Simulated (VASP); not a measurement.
Consider the following.

```
CELL_PARAMETERS angstrom
      0.00000     2.04909     2.04909
      2.04909     0.00000     2.04909
      2.04909     2.04909     0.00000
ATOMIC_POSITIONS crystal
  V  0.00000 0.00000 0.00000
  N  0.50000 0.50000 0.50000
```

All values below come from revPBE GGA, VASP's PBE PAW potentials (set 64) (plane waves; VASP). Run with 520 eV cut-off, 15×15×15 Γ-centred mesh, first-order Methfessel-Paxton smearing of 0.10 eV, potentials V_sv N.

Give the stress tensor in GPa (positive for a compressed cell).

```
9.44  0.00  0.00
0.00  9.44  0.00
0.00  0.00  9.44
```
The pressure is its mean diagonal, 9.44 GPa.

The compound is VN in the rock salt structure, which distorts at low temperature. This cell is one point of a volume scan, at 0.97 of the reference volume. The run is not spin-polarised, so no magnetic state was tried. VASP warned that the highest band is occupied, so more bands are needed.
